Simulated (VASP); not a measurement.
Output of a VASP run:

OUTCAR:
```
 ion  position               nearest neighbor table
   1  0.000  0.000  0.000-   5 2.23   6 2.23   7 2.23   8 2.23
   2  0.750  0.250  0.500-   8 2.23   6 2.23   7 2.23   5 2.23
   3  0.500  0.500  0.000-   6 2.23   8 2.23   5 2.23   7 2.23
   4  0.250  0.750  0.500-   5 2.23   7 2.23   8 2.23   6 2.23
   5  0.875  0.875  0.500-   1 2.23   2 2.23   4 2.23   3 2.23
   6  0.125  0.625  1.000-   1 2.23   2 2.23   3 2.23   4 2.23
   7  0.375  0.375  0.500-   1 2.23   2 2.23   4 2.23   3 2.23
   8  0.625  0.125  0.000-   2 2.23   1 2.23   3 2.23   4 2.23
  LATTYP: Found a body centered tetragonal cell.
 ALAT       =     5.1826205582
 C/A-ratio  =     1.9696808480
 Subroutine PRICEL returns:
 Original cell was already a primitive cell.
 Subroutine GETGRP returns: Found  8 space group operations
The static configuration has the point symmetry S_4 .
 The point group associated with its full space group is D_2d.
The dynamic configuration has the point symmetry S_4 .
 Subroutine INISYM returns: Found  8 space group operations
 Subroutine IBZKPT returns following result:
 Found     30 irreducible k-points:

 Following reciprocal coordinates:
            Coordinates               Weight
  0.000000  0.000000  0.000000      1.000000
  0.166667 -0.000000  0.000000      8.000000
  0.333333 -0.000000  0.000000      8.000000
  0.500000 -0.000000  0.000000      4.000000
  0.166667  0.166667  0.000000      8.000000
  0.333333  0.166667  0.000000     16.000000
  0.500000  0.166667  0.000000     16.000000
 -0.333333  0.166667 -0.000000     16.000000
 -0.166667  0.166667  0.000000      4.000000
  0.333333  0.333333  0.000000      8.000000
  0.500000  0.333333  0.000000     16.000000
 -0.333333  0.333333  0.000000      4.000000
  0.500000  0.500000  0.000000      2.000000
  0.166667  0.166667  0.166667      8.000000
  0.333333  0.166667  0.166667      8.000000
 -0.166667  0.166667  0.166667      4.000000
  0.333333  0.333333  0.166667      4.000000
 -0.333333  0.333333  0.166667      8.000000
 -0.166667  0.333333  0.166667      8.000000
  0.500000  0.500000  0.166667      4.000000
 -0.333333  0.500000  0.166667     16.000000
 -0.166667  0.500000  0.166667      8.000000
 -0.333333 -0.333333  0.166667      8.000000
 -0.166667 -0.333333  0.166667      8.000000
 -0.166667 -0.166667  0.166667      2.000000
 -0.333333  0.333333  0.333333      4.000000
  0.500000  0.500000  0.333333      4.000000
 -0.333333  0.500000  0.333333      8.000000
 -0.333333 -0.333333  0.333333      2.000000
  0.500000  0.500000  0.500000      1.000000
   k-points           NKPTS =     30   k-points in BZ     NKDIM =     30   number of bands    NBANDS=     43
   number of dos      NEDOS =    301   number of ions     NIONS =      8
   total plane-waves  NPLWV = 110592
   dimension x,y,z NGX =    48 NGY =   48 NGZ =   48
   dimension x,y,z NGXF=    96 NGYF=   96 NGZF=   96
   ions per type =               2   2   4
   PREC   = accura    normal or accurate (medium, high low for compatibility)
   ISTART =      0    job   : 0-new  1-cont  2-samecut
   ICHARG =      2    charge: 1-file 2-atom 10-const
   ISPIN  =      1    spin polarized calculation?
   LNONCOLLINEAR =      F non collinear calculations
   LSORBIT =      F    spin-orbit coupling
   INIWAV =      1    electr: 0-lowe 1-rand  2-diag
   ENCUT  =  500.0 eV  36.75 Ry    6.06 a.u.  11.46 11.46 11.46*2*pi/ulx,y,z
   NELM   =    100;   NELMIN=  2; NELMDL= -5     # of ELM steps
   EDIFF  = 0.1E-05   stopping-criterion for ELM
   LREAL  =      F    real-space projection
   NLSPLINE    = F    spline interpolate recip. space projectors
   LMAXMIX     =    4 max onsite mixed and CHGCAR
   VOSKOWN=      0    Vosko Wilk Nusair interpolation
   EDIFFG = -.2E-01   stopping-criterion for IOM
   NSW    =     40    number of steps for IOM
   NBLOCK =      1;   KBLOCK =     40    inner block; outer block
   IBRION =      2    ionic relax: 0-MD 1-quasi-New 2-CG
   NFREE  =      1    steps in history (QN), initial steepest desc. (CG)
   ISIF   =      3    stress and relaxation
...
```

File OSZICAR:
```
...
DAV:   1    -0.319560646682E+02    0.38738E-01   -0.26575E-02  3237   0.264E+00    0.300E-01
DAV:   2    -0.319545313154E+02    0.15334E-02   -0.56566E-03  3074   0.156E+00    0.130E-01
DAV:   3    -0.319542460805E+02    0.28523E-03   -0.31226E-04  3486   0.291E-01    0.634E-02
DAV:   4    -0.319541587357E+02    0.87345E-04   -0.14477E-04  3368   0.965E-02    0.180E-02
DAV:   5    -0.319541578137E+02    0.92204E-06   -0.10909E-05  3044   0.377E-02    0.133E-02
DAV:   6    -0.319541583817E+02   -0.56805E-06   -0.44923E-06  2432   0.201E-02
   4 F= -.77087391E+01 E0= -.77087391E+01  d E =-.249458E+00
       N       E                     dE             d eps       ncg     rms          rms(c)
DAV:   1    -0.319270320442E+02    0.27126E-01   -0.12506E-02  3237   0.180E+00    0.206E-01
DAV:   2    -0.319263103559E+02    0.72169E-03   -0.26567E-03  3085   0.107E+00    0.887E-02
DAV:   3    -0.319261782348E+02    0.13212E-03   -0.14762E-04  3494   0.200E-01    0.433E-02
DAV:   4    -0.319261387819E+02    0.39453E-04   -0.68550E-05  3379   0.656E-02    0.124E-02
DAV:   5    -0.319261385763E+02    0.20558E-06   -0.50300E-06  2670   0.259E-02
   5 F= -.77086585E+01 E0= -.77086585E+01  d E =-.249378E+00
       N       E                     dE             d eps       ncg     rms          rms(c)
DAV:   1    -0.320485561897E+02   -0.12242E+00   -0.24576E-01  3399   0.728E+00    0.818E-01
DAV:   2    -0.320382571515E+02    0.10299E-01   -0.43906E-02  3101   0.404E+00    0.332E-01
DAV:   3    -0.320365197104E+02    0.17374E-02   -0.46531E-03  3534   0.812E-01    0.165E-01
DAV:   4    -0.320358748165E+02    0.64489E-03   -0.86303E-04  3365   0.217E-01    0.463E-02
DAV:   5    -0.320358488527E+02    0.25964E-04   -0.79045E-05  3266   0.999E-02    0.294E-02
DAV:   6    -0.320358411552E+02    0.76975E-05   -0.26089E-05  2979   0.387E-02    0.111E-02
DAV:   7    -0.320358401158E+02    0.10394E-05   -0.16423E-06  1832   0.241E-02    0.346E-03
DAV:   8    -0.320358401075E+02    0.82928E-08   -0.11013E-06  1475   0.964E-03
   6 F= -.77092039E+01 E0= -.77092039E+01  d E =-.545391E-03
       N       E                     dE             d eps       ncg     rms          rms(c)
DAV:   1    -0.319906752583E+02    0.45165E-01   -0.47841E-02  3391   0.319E+00    0.362E-01
DAV:   2    -0.319886569048E+02    0.20184E-02   -0.86864E-03  3114   0.182E+00    0.146E-01
DAV:   3    -0.319883279781E+02    0.32893E-03   -0.89779E-04  3518   0.371E-01    0.724E-02
DAV:   4    -0.319882107398E+02    0.11724E-03   -0.17677E-04  3320   0.979E-02    0.208E-02
DAV:   5    -0.319882084791E+02    0.22607E-05   -0.16015E-05  3213   0.439E-02    0.135E-02
DAV:   6    -0.319882089340E+02   -0.45491E-06   -0.51447E-06  2451   0.173E-02
   7 F= -.77096931E+01 E0= -.77096931E+01  d E =-.103459E-02
       N       E                     dE             d eps       ncg     rms          rms(c)
DAV:   1    -0.319395018340E+02    0.48707E-01   -0.80579E-02  3220   0.338E+00    0.406E-01
DAV:   2    -0.319370440092E+02    0.24578E-02   -0.13418E-02  3129   0.207E+00    0.195E-01
DAV:   3    -0.319366056624E+02    0.43835E-03   -0.12699E-03  3425   0.488E-01    0.965E-02
DAV:   4    -0.319364541027E+02    0.15156E-03   -0.38183E-04  3397   0.150E-01    0.294E-02
DAV:   5    -0.319364512129E+02    0.28898E-05   -0.41750E-05  3255   0.696E-02    0.198E-02
DAV:   6    -0.319364515369E+02   -0.32404E-06   -0.91926E-06  2692   0.252E-02
   8 F= -.77103370E+01 E0= -.77103370E+01  d E =-.643927E-03
```

### OUTCAR
```
------------------------ aborting loop because EDIFF is reached ----------------------------------------
  FORCE on cell =-STRESS in cart. coord.  units (eV):
  Direction    XX          YY          ZZ          XY          YZ          ZX
  --------------------------------------------------------------------------------------
  Total       24.2954344     24.2954344     24.3200854      0.0000000      0.0000000      0.0000000
  in kB      300.8584108    300.8584108    301.1636722      0.0000000      0.0000000      0.0000000
  external PRESSURE =       0.9601646 kB  Pullay stress =     300.0000000 kB
  volume of cell :      129.38
      direct lattice vectors                 reciprocal lattice vectors
    -2.542048620  2.542048620  5.005476153     0.000000000  0.196691753  0.099890597
     2.542048620 -2.542048620  5.005476153     0.196691753  0.000000000  0.099890597
     2.542048620  2.542048620 -5.005476153     0.196691753  0.196691753  0.000000000
  FREE ENERGIE OF THE ION-ELECTRON SYSTEM (eV)
  ---------------------------------------------------
  free  energy   TOTEN  =       -31.9364515369 eV

  energy  without entropy=      -31.9364515369  energy(sigma->0) =      -31.93645154
  enthalpy is  TOTEN    =        -7.7103370118 eV   P V=       24.2261145251

 reached required accuracy - stopping structural energy minimisation
```
(Selected blocks of OUTCAR.)

File POSCAR:
```
ZnGeP2
1
   -2.5913102791     2.5913102791     5.1040542280
    2.5913102791    -2.5913102791     5.1040542280
    2.5913102791     2.5913102791    -5.1040542280
Zn Ge P
2 2 4
Direct
  0.0000000000   0.0000000000   0.0000000000
  0.7500000000   0.2500000000   0.5000000000
  0.5000000000   0.5000000000   0.0000000000
  0.2500000000   0.7500000000   0.5000000000
  0.8750000000   0.8752117916   0.5002117916
  0.1247882084   0.6250000000   0.9997882084
  0.3750000000   0.3747882084   0.4997882084
  0.6252117916   0.1250000000   0.0002117916
```

Question: Reconstruct the remaining input files.

Answer: One answer among several that fit: the input of the run itself, PBE GGA, plane waves, VASP's PBE PAW potentials (set 64).

**INCAR**
```
SYSTEM = ZnGeP2
PREC = Accurate
ENCUT = 500
EDIFF = 1E-6
NELM = 100
ALGO = Normal
LREAL = .FALSE.
LASPH = .TRUE.
ISMEAR = 0
SIGMA = 0.05
GGA = PE
LMAXMIX = 4
LWAVE = .FALSE.
LCHARG = .FALSE.
IBRION = 2
ISIF = 3
NSW = 40
EDIFFG = -0.02
PSTRESS = 300
```

### KPOINTS
```
Automatic mesh
0
G
6 6 6
0 0 0
```

POTCAR, in this order: Zn Ge_d P (PBE.64 set). Program: vasp_std.

Energy and stress use the plane-wave basis of the starting cell.

The compound is ZnGeP2 in the chalcopyrite structure. This run relaxes it under an external pressure of 30 GPa. Symmetry was kept, so distortions that lower it aren't found.
